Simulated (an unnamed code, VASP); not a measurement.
## SnTeSe in two plane-wave programs

Aim: how closely do two programs agree when they are given the same cell, functional and k mesh? The cell is taken from a series of runs on this material, whose earlier steps may have relaxed, scaled, displaced or heated it; both programs get it as it stands.

Program: the unnamed code. Level of theory: plane waves, with VASP 6.6.1 beside it; PBE. Results are calculated unless marked as measured.

## (1) Set-up

The cell holds 3 atoms: 1 Sn, 1 Se and 1 Te. Cell: a = 3.992 Å, b = 3.992 Å, c = 30.000 Å, α = 90.0°, β = 90.0°, γ = 120.0°. Vacuum lies along c.

As a file:

```cif
data_structure
_symmetry_space_group_name_H-M 'P 1'
_symmetry_Int_Tables_number 1
_cell_length_a 3.9915
_cell_length_b 3.9915
_cell_length_c 30.0000
_cell_angle_alpha 90.000
_cell_angle_beta 90.000
_cell_angle_gamma 120.000
_cell_volume 413.93
loop_
_atom_site_label
_atom_site_type_symbol
_atom_site_fract_x
_atom_site_fract_y
_atom_site_fract_z
_atom_site_occupancy
Sn1 Sn 0.00000 0.00000 0.33531 1
Se2 Se 0.33333 0.66667 0.38736 1
Te3 Te 0.66667 0.33333 0.27400 1
```

## (2) VASP: zone-centre phonons, PBE

Second derivatives magnify differences that forces hide, and they need a tight electronic threshold.

Lines of VASP's logs that name or quote its potential files are left out.

INCAR reads:

```
SYSTEM = SnTeSe
PREC = Accurate
ENCUT = 500
EDIFF = 1E-08
NELM = 120
ISMEAR = 1
SIGMA = 0.15
LREAL = .FALSE.
ALGO = Normal
GGA = PE
NBANDS = 19
LORBIT = 11
LWAVE = .FALSE.
LCHARG = .FALSE.
ISIF = 2
IBRION = 8
LASPH = .TRUE.
GGA_COMPAT = .FALSE.
NELMDL = -8
KPAR = 2
```

POSCAR reads:

```
SnTeSe
1.0
    3.9915335516      0.0000000000      0.0000000000
   -1.9957667758      3.4567694557      0.0000000000
    0.0000000000      0.0000000000     30.0000000000
Sn Se Te
1 1 1
Direct
    0.0000000000      0.0000000000      0.3353097512
    0.3333333333      0.6666666667      0.3873582613
    0.6666666667      0.3333333333      0.2739986541
```

KPOINTS reads:

```
Automatic mesh
0
Gamma
12 12 1
0 0 0
```

PAW data sets: Sn_d, Se and Te (PBE family, release 64).

On the command line:

```bash
$ mpirun -np 2 vasp_std
```

Numbers of over 12 decimals in the logs are rounded to 6 here.

What it wrote:

```text
[banner, memory and clock lines left out]
running    2 mpi-ranks, on    1 nodes
 distrk:  each k-point on    1 cores,    2 groups
 distr:  one band on    1 cores,    1 groups

 POSCAR found type information on POSCAR SnSeTe
 POSCAR found :  3 types and       3 ions
 LDA part: xc-table for (Slater+PW92), standard interpolation
 POSCAR, INCAR and KPOINTS ok, starting setup
 FFT: planning ... GRIDC
 FFT: planning ... GRID_SOFT
 FFT: planning ... GRID
 WAVECAR not read
 entering main loop
       N       E                     dE             d eps       ncg     rms          rms(c)
DAV:   1     0.164214683705E+03    0.16421E+03   -0.10025E+04   874   0.971E+02
DAV:   2     0.653059830932E+01   -0.15768E+03   -0.15459E+03   989   0.207E+02
DAV:   3    -0.106471215999E+02   -0.17178E+02   -0.17043E+02   924   0.799E+01
DAV:   4    -0.111849316565E+02   -0.53781E+00   -0.53674E+00   996   0.168E+01
DAV:   5    -0.111995813393E+02   -0.14650E-01   -0.14649E-01  1062   0.258E+00
DAV:   6    -0.111997334216E+02   -0.15208E-03   -0.15208E-03  1007   0.247E-01
DAV:   7    -0.111997401418E+02   -0.67202E-05   -0.67201E-05  1133   0.451E-02
DAV:   8    -0.111997402383E+02   -0.96565E-07   -0.96123E-07  1015   0.547E-03    0.575E+00
DAV:   9    -0.110225541551E+02    0.17719E+00   -0.57044E-01   954   0.618E+00    0.350E+00
DAV:  10    -0.110185799808E+02    0.39742E-02   -0.27836E-01   821   0.320E+00    0.807E-01
DAV:  11    -0.110119542362E+02    0.66257E-02   -0.63333E-02   889   0.142E+00    0.299E-01
DAV:  12    -0.110111886574E+02    0.76558E-03   -0.46927E-03   881   0.543E-01    0.208E-01
DAV:  13    -0.110111859071E+02    0.27504E-05   -0.14977E-03   898   0.191E-01    0.803E-02
DAV:  14    -0.110111643104E+02    0.21597E-04   -0.50549E-04   906   0.107E-01    0.301E-02
[...]
DAV:  24    -0.110113945973E+02   -0.21836E-05   -0.62043E-08   750   0.692E-04    0.207E-04
DAV:  25    -0.110113951598E+02   -0.56258E-06   -0.14860E-09   814   0.212E-04    0.180E-04
DAV:  26    -0.110113959810E+02   -0.82122E-06   -0.96081E-09   615   0.245E-04    0.913E-05
DAV:  27    -0.110113961566E+02   -0.17554E-06    0.31499E-10   815   0.134E-04    0.495E-05
DAV:  28    -0.110113962885E+02   -0.13190E-06    0.23495E-10   677   0.904E-05    0.168E-05
DAV:  29    -0.110113963289E+02   -0.40416E-07    0.10717E-09   804   0.494E-05    0.147E-05
DAV:  30    -0.110113963392E+02   -0.10298E-07    0.12689E-09   726   0.242E-05    0.874E-06
DAV:  31    -0.110113963442E+02   -0.49704E-08    0.12765E-09   642   0.162E-05
   1 F= -.11011396E+02 E0= -.11011091E+02  d E =-.914548E-03
 Linear response reoptimize wavefunctions to high precision
DAV:   1    -0.110113963464E+02   -0.21814E-08    0.13094E-09   750   0.872E-06
DAV:   2    -0.110113963464E+02    0.00000E+00    0.12946E-09   531   0.387E-06
DAV:   3    -0.110113963464E+02   -0.16371E-10    0.13105E-09   505   0.237E-06
 Linear response DOF=           6
 Linear response progress:
  Degree of freedom:   1/  6
       N       E                     dE             d eps       ncg     rms          rms(c)
RMM:   1    -0.209821680258E+00   -0.20982E+00    0.62934E-01  3327   0.126E+01
RMM:   2    -0.215257585965E+00   -0.54359E-02   -0.14355E-02  5100   0.870E-01    0.774E-02
RMM:   3    -0.215176030896E+00    0.81555E-04   -0.12169E-03  5578   0.240E-01    0.405E-02
RMM:   4    -0.214963772544E+00    0.21226E-03   -0.12141E-04  5723   0.770E-02    0.197E-02
RMM:   5    -0.214848954877E+00    0.11482E-03   -0.20997E-05  5514   0.323E-02    0.503E-03
RMM:   6    -0.214848924357E+00    0.30520E-07   -0.56556E-06  6234   0.122E-02    0.265E-03
RMM:   7    -0.214856381922E+00   -0.74576E-05   -0.22092E-06  6056   0.479E-03    0.269E-04
RMM:   8    -0.214856671874E+00   -0.28995E-06   -0.14381E-06  6338   0.197E-03    0.252E-04
RMM:   9    -0.214858138794E+00   -0.14669E-05   -0.10225E-06  6143   0.875E-04    0.430E-05
RMM:  10    -0.214858135591E+00    0.32029E-08   -0.10393E-06  6525   0.400E-04    0.139E-05
RMM:  11    -0.214857985372E+00    0.15022E-06   -0.15034E-07  6358   0.196E-04    0.109E-05
RMM:  12    -0.214857958890E+00    0.26482E-07   -0.26845E-08  6312   0.998E-05    0.331E-06
RMM:  13    -0.214857922665E+00    0.36225E-07   -0.28392E-08  6459   0.548E-05    0.197E-06
RMM:  14    -0.214857900861E+00    0.21803E-07   -0.20944E-08  6232   0.312E-05    0.121E-06
RMM:  15    -0.214857892487E+00    0.83739E-08   -0.14035E-08  5890   0.187E-05    0.774E-07
 first order change of Fermi-energy  -0.32585E-04
 force on displaced ion       1 direction 1 :  -3.246  -0.000  -0.000
 Linear response progress:
  Degree of freedom:   2/  6
       N       E                     dE             d eps       ncg     rms          rms(c)
RMM:   1    -0.234808141320E+00   -0.23481E+00    0.61903E-01   863   0.127E+01
RMM:   2    -0.239314754224E+00   -0.45066E-02   -0.16125E-02  1314   0.872E-01    0.114E-01
RMM:   3    -0.238477408488E+00    0.83735E-03   -0.15661E-03  1476   0.256E-01    0.727E-02
RMM:   4    -0.238167657812E+00    0.30975E-03   -0.21356E-04  1417   0.957E-02    0.430E-02
RMM:   5    -0.237776914587E+00    0.39074E-03   -0.74197E-05  1440   0.564E-02    0.131E-02
RMM:   6    -0.237759283265E+00    0.17631E-04   -0.12126E-05  1553   0.210E-02    0.687E-03
RMM:   7    -0.237813139076E+00   -0.53856E-04   -0.21302E-06  1497   0.925E-03    0.153E-03
[...]
RMM:  20    -0.237816052851E+00    0.24721E-08    0.98548E-10  1434   0.647E-06    0.764E-07
 first order change of Fermi-energy   0.12519E+01
 force on displaced ion       1 direction 3 :  -0.000   0.000 -10.394
 Linear response progress:
  Degree of freedom:   3/  6
       N       E                     dE             d eps       ncg     rms          rms(c)
RMM:   1    -0.803712687820E-01   -0.80371E-01    0.81931E-02  6430   0.137E+00
RMM:   2    -0.795803288545E-01    0.79094E-03   -0.27483E-03  4753   0.269E-01    0.831E-02
RMM:   3    -0.797687330833E-01   -0.18840E-03   -0.18550E-04  5382   0.773E-02    0.437E-02
RMM:   4    -0.800396645074E-01   -0.27093E-03   -0.52628E-05  5444   0.422E-02    0.711E-03
RMM:   5    -0.800635391601E-01   -0.23875E-04   -0.45937E-06  5894   0.131E-02    0.353E-03
RMM:   6    -0.800579670959E-01    0.55721E-05   -0.47264E-07  5756   0.339E-03    0.112E-03
RMM:   7    -0.800629759403E-01   -0.50088E-05   -0.11780E-07  5820   0.121E-03    0.398E-04
RMM:   8    -0.800641953578E-01   -0.12194E-05   -0.16126E-08  5882   0.459E-04    0.595E-05
RMM:   9    -0.800641721208E-01    0.23237E-07    0.16216E-07  6245   0.161E-04    0.210E-05
RMM:  10    -0.800641017740E-01    0.70347E-07   -0.30174E-08  6118   0.530E-05    0.813E-06
RMM:  11    -0.800641069979E-01   -0.52239E-08   -0.40035E-08  6006   0.183E-05    0.495E-06
 first order change of Fermi-energy   0.59557E-04
 force on displaced ion       2 direction 1 :  -2.286  -0.000  -0.000
 Linear response progress:
  Degree of freedom:   4/  6
       N       E                     dE             d eps       ncg     rms          rms(c)
RMM:   1    -0.112048910202E+00   -0.11205E+00    0.83377E-02  1608   0.142E+00
RMM:   2    -0.110529549836E+00    0.15194E-02   -0.25145E-03  1313   0.241E-01    0.810E-02
RMM:   3    -0.110307117837E+00    0.22243E-03   -0.24433E-04  1399   0.822E-02    0.427E-02
RMM:   4    -0.110263446292E+00    0.43672E-04   -0.59590E-05  1299   0.398E-02    0.260E-02
RMM:   5    -0.110240167834E+00    0.23278E-04   -0.32548E-05  1402   0.316E-02    0.875E-03
RMM:   6    -0.110235787044E+00    0.43808E-05   -0.25412E-06  1456   0.100E-02    0.381E-03
RMM:   7    -0.110234965383E+00    0.82166E-06   -0.48319E-07  1428   0.367E-03    0.886E-04
RMM:   8    -0.110237158214E+00   -0.21928E-05   -0.50834E-08  1362   0.147E-03    0.355E-04
RMM:   9    -0.110238864479E+00   -0.17063E-05   -0.48405E-08  1439   0.793E-04    0.175E-04
RMM:  10    -0.110240565779E+00   -0.17013E-05   -0.96688E-08  1404   0.624E-04    0.836E-05
RMM:  11    -0.110242045304E+00   -0.14795E-05   -0.22745E-07  1402   0.442E-04    0.571E-05
RMM:  12    -0.110242646354E+00   -0.60105E-06   -0.33929E-07  1496   0.260E-04    0.278E-05
RMM:  13    -0.110242642670E+00    0.36839E-08   -0.17598E-07  1506   0.113E-04    0.170E-05
RMM:  14    -0.110242659610E+00   -0.16940E-07   -0.19791E-07  1475   0.879E-05    0.992E-06
RMM:  15    -0.110242671665E+00   -0.12055E-07    0.16248E-08  1483   0.373E-05    0.532E-06
RMM:  16    -0.110242688409E+00   -0.16744E-07   -0.66256E-09  1459   0.487E-05    0.315E-06
RMM:  17    -0.110242680619E+00    0.77900E-08    0.50931E-08  1488   0.176E-05    0.198E-06
 first order change of Fermi-energy  -0.26608E+00
 force on displaced ion       2 direction 3 :  -0.000   0.000  -7.398
 Linear response progress:
  Degree of freedom:   5/  6
       N       E                     dE             d eps       ncg     rms          rms(c)
RMM:   1    -0.436100185995E-01   -0.43610E-01    0.30799E-02  6337   0.885E-01
RMM:   2    -0.433473248099E-01    0.26269E-03   -0.20239E-03  4989   0.235E-01    0.584E-02
RMM:   3    -0.434668703180E-01   -0.11955E-03   -0.14038E-04  5479   0.693E-02    0.403E-02
RMM:   4    -0.435817888591E-01   -0.11492E-03   -0.17825E-05  5596   0.269E-02    0.139E-02
RMM:   5    -0.436394112338E-01   -0.57622E-04   -0.24212E-06  5677   0.106E-02    0.275E-03
RMM:   6    -0.436400949188E-01   -0.68368E-06   -0.22156E-07  5633   0.375E-03    0.452E-04
RMM:   7    -0.436413302558E-01   -0.12353E-05   -0.26226E-08  5863   0.102E-03    0.221E-04
RMM:   8    -0.436419128507E-01   -0.58259E-06   -0.29215E-08  5793   0.355E-04    0.537E-05
RMM:   9    -0.436419802646E-01   -0.67414E-07    0.21255E-07  6341   0.117E-04    0.272E-05
RMM:  10    -0.436419583482E-01    0.21916E-07   -0.82636E-09  5801   0.403E-05    0.107E-05
RMM:  11    -0.436419575034E-01    0.84479E-09   -0.32508E-08  5536   0.206E-05    0.279E-06
 first order change of Fermi-energy  -0.32824E-04
 force on displaced ion       3 direction 1 :  -1.790  -0.000   0.000
 Linear response progress:
  Degree of freedom:   6/  6
       N       E                     dE             d eps       ncg     rms          rms(c)
RMM:   1    -0.758571988487E-01   -0.75857E-01    0.45564E-02  1618   0.100E+00
RMM:   2    -0.752070264927E-01    0.65017E-03   -0.21474E-03  1381   0.223E-01    0.886E-02
RMM:   3    -0.750774853809E-01    0.12954E-03   -0.19392E-04  1331   0.744E-02    0.600E-02
RMM:   4    -0.751501635264E-01   -0.72678E-04   -0.48543E-05  1316   0.351E-02    0.329E-02
RMM:   5    -0.751365403389E-01    0.13623E-04   -0.12459E-05  1401   0.200E-02    0.115E-02
RMM:   6    -0.751349561862E-01    0.15842E-05   -0.11084E-06  1345   0.677E-03    0.745E-03
RMM:   7    -0.751335810198E-01    0.13752E-05   -0.44854E-07  1403   0.408E-03    0.155E-03
RMM:   8    -0.751347120946E-01   -0.11311E-05   -0.56242E-08  1476   0.115E-03    0.463E-04
RMM:   9    -0.751373547341E-01   -0.26426E-05   -0.13069E-07  1401   0.809E-04    0.226E-04
RMM:  10    -0.751380278356E-01   -0.67310E-06   -0.23128E-07  1471   0.299E-04    0.123E-04
RMM:  11    -0.751393071740E-01   -0.12793E-05   -0.29771E-07  1336   0.464E-04    0.928E-05
RMM:  12    -0.751393407771E-01   -0.33603E-07    0.52321E-07  1560   0.152E-04    0.384E-05
RMM:  13    -0.751397698179E-01   -0.42904E-06   -0.63584E-08  1415   0.181E-04    0.258E-05
RMM:  14    -0.751397485617E-01    0.21256E-07    0.31674E-07  1443   0.691E-05    0.173E-05
RMM:  15    -0.751397303548E-01    0.18207E-07   -0.18240E-07  1475   0.754E-05    0.139E-05
RMM:  16    -0.751397480567E-01   -0.17702E-07    0.52203E-08  1483   0.289E-05    0.672E-06
RMM:  17    -0.751397705627E-01   -0.22506E-07   -0.19405E-09  1456   0.326E-05    0.247E-06
RMM:  18    -0.751397801594E-01   -0.95967E-08    0.26238E-08  1362   0.112E-05    0.136E-06
 first order change of Fermi-energy  -0.98620E+00
 force on displaced ion       3 direction 3 :  -0.000   0.000  -5.042
 Linear response finished
```

OUTCAR, selected parts (step 2):

```text
ion  position               nearest neighbor table
   1  0.000  0.000  0.335-   2 2.78   2 2.78   2 2.78   3 2.95   3 2.95   3 2.95
   2  0.333  0.667  0.387-   1 2.78   1 2.78   1 2.78
   3  0.667  0.333  0.274-   1 2.95   1 2.95   1 2.95

  LATTYP: Found a hexagonal cell.
 ALAT       =     3.9915335516
 C/A-ratio  =     7.5159082624

 Subroutine GETGRP returns: Found  6 space group operations
 (whereof  6 operations were pure point group operations)

The static configuration has the point symmetry C_3v.

 Found     19 irreducible k-points:

   k-points           NKPTS =     19   k-points in BZ     NKDIM =     19   number of bands    NBANDS=     19

   dimension x,y,z NGX =    30 NGY =   30 NGZ =  224
   dimension x,y,z NGXF=    60 NGYF=   60 NGZF=  448

   ENCUT  =  500.0 eV  36.75 Ry    6.06 a.u.   7.28  7.28 54.70*2*pi/ulx,y,z

   NELECT =      26.0000    total number of electrons

 k-points in reciprocal lattice and weights: Automatic mesh
   0.00000000  0.00000000  0.00000000       0.007
   0.08333333  0.00000000  0.00000000       0.042
   0.16666667  0.00000000  0.00000000       0.042
   0.25000000 -0.00000000  0.00000000       0.042
   0.33333333  0.00000000  0.00000000       0.042
   0.41666667 -0.00000000  0.00000000       0.042
   0.50000000 -0.00000000  0.00000000       0.021
   0.08333333  0.08333333  0.00000000       0.042
   0.16666667  0.08333333  0.00000000       0.083
[...]
0.33333333  0.25000000  0.00000000       0.083
   0.33333333  0.33333333  0.00000000       0.014

 average (electrostatic) potential at core
       1-110.2784       2 -61.0947       3 -96.9806

  Total        0.0105775      0.0105775      0.0316786      0.0000000      0.0000000      0.0000000
  in kB        0.0409414      0.0409414      0.1226153      0.0000000      0.0000000      0.0000000
  external PRESSURE =       0.0681660 kB  Pullay stress =       0.0000000 kB

  energy-cutoff  :      500.00
  volume of cell :      413.93
      direct lattice vectors                 reciprocal lattice vectors
     3.991533552  0.000000000  0.000000000     0.250530275  0.144643722  0.000000000
    -1.995766776  3.456769456  0.000000000     0.000000000  0.289287444  0.000000000
     0.000000000  0.000000000 30.000000000     0.000000000  0.000000000  0.033333333

 POSITION                                       TOTAL-FORCE (eV/Angst)
 -----------------------------------------------------------------------------------
      0.00000      0.00000     10.05929        -0.000000     -0.000000     -0.004073
     -0.00000      2.30451     11.62075         0.000000      0.000000      0.015089
      1.99577      1.15226      8.21996        -0.000000     -0.000000     -0.011016
 -----------------------------------------------------------------------------------
    total drift:                                0.000000      0.000000     -0.000893

 Eigenvectors and eigenvalues of the dynamical matrix
 ----------------------------------------------------

   1 f  =    6.223071 THz    39.100705 2PiTHz  207.579289 cm-1    25.736540 meV
             X         Y         Z           dx          dy          dz
      0.000000  0.000000 10.059293    -0.000000    0.000000   -0.706090
     -0.000000  2.304513 11.620748    -0.000000    0.000000    0.695583
      1.995767  1.152256  8.219960     0.000000   -0.000000    0.132668

   2 f  =    3.902500 THz    24.520130 2PiTHz  130.173383 cm-1    16.139435 meV
             X         Y         Z           dx          dy          dz
      0.000000  0.000000 10.059293    -0.000000   -0.000000    0.370662
     -0.000000  2.304513 11.620748     0.000000    0.000000    0.522689
      1.995767  1.152256  8.219960     0.000000   -0.000000   -0.767728

   3 f  =    3.440490 THz    21.617236 2PiTHz  114.762391 cm-1    14.228717 meV
             X         Y         Z           dx          dy          dz
      0.000000  0.000000 10.059293     0.714122    0.000001    0.000000
     -0.000000  2.304513 11.620748    -0.681925   -0.000001    0.000000
      1.995767  1.152256  8.219960    -0.158140   -0.000000   -0.000000

   4 f  =    3.440490 THz    21.617236 2PiTHz  114.762391 cm-1    14.228717 meV
             X         Y         Z           dx          dy          dz
      0.000000  0.000000 10.059293    -0.000001    0.714122   -0.000000
     -0.000000  2.304513 11.620748     0.000001   -0.681925   -0.000000
      1.995767  1.152256  8.219960     0.000000   -0.158140   -0.000000

   5 f  =    2.312939 THz    14.532625 2PiTHz   77.151344 cm-1     9.565543 meV
             X         Y         Z           dx          dy          dz
      0.000000  0.000000 10.059293     0.347875    0.000000   -0.000000
     -0.000000  2.304513 11.620748     0.541745    0.000000   -0.000000
      1.995767  1.152256  8.219960    -0.765177   -0.000000   -0.000000

   6 f  =    2.312939 THz    14.532625 2PiTHz   77.151344 cm-1     9.565543 meV
             X         Y         Z           dx          dy          dz
      0.000000  0.000000 10.059293    -0.000000    0.347875   -0.000000
     -0.000000  2.304513 11.620748    -0.000000    0.541745   -0.000000
      1.995767  1.152256  8.219960     0.000000   -0.765177   -0.000000

   7 f/i=    0.005248 THz     0.032976 2PiTHz    0.175064 cm-1     0.021705 meV
             X         Y         Z           dx          dy          dz
      0.000000  0.000000 10.059293    -0.000000   -0.000000   -0.603363
     -0.000000  2.304513 11.620748    -0.000000   -0.000000   -0.492910
      1.995767  1.152256  8.219960    -0.000000   -0.000000   -0.626891

   8 f/i=    0.013427 THz     0.084367 2PiTHz    0.447891 cm-1     0.055531 meV
             X         Y         Z           dx          dy          dz
      0.000000  0.000000 10.059293    -0.210646    0.569773   -0.000000
     -0.000000  2.304513 11.620748    -0.170405    0.460926   -0.000000
      1.995767  1.152256  8.219960    -0.216414    0.585373   -0.000000

   9 f/i=    0.013427 THz     0.084367 2PiTHz    0.447891 cm-1     0.055531 meV
             X         Y         Z           dx          dy          dz
      0.000000  0.000000 10.059293    -0.569773   -0.210646    0.000000
     -0.000000  2.304513 11.620748    -0.460926   -0.170405    0.000000
      1.995767  1.152256  8.219960    -0.585373   -0.216414    0.000000

 ELASTIC MODULI CONTR FROM IONIC RELAXATION (kBar)
 Direction    XX          YY          ZZ          XY          YZ          ZX
 --------------------------------------------------------------------------------
 XX         -51.2151    -25.3056    -73.9367      0.0000     13.0554     -0.0000
 YY         -25.3056    -51.2151    -73.9367      0.0000    -13.0554     -0.0000
 ZZ         -73.9367    -73.9367   -156.8390      0.0000      0.0000     -0.0000
 XY           0.0000      0.0000      0.0000    -12.9548     -0.0000     24.5451
 YZ          13.0554    -13.0554      0.0000     -0.0000    -26.8591      0.0000
 ZX          -0.0000     -0.0000     -0.0000     24.5451      0.0000    -75.4492
 --------------------------------------------------------------------------------
```

(Part 1 of 2 ends here.)

[Lines on the potential files, build, host, timing and source positions are cut from VASP's logs without a mark.]

[Logs are printed without paths, hosts, clocks, repeated set-up lines and the standing remarks that a program may print on its own settings, such as how far it seeks lower states.]

[Hosts, paths, dates, database ids (printed as entryN), source tags and the programs' standing remarks are cut or masked in the printed files.]

[VASP runs that did not converge can be left out without a line of their own.]
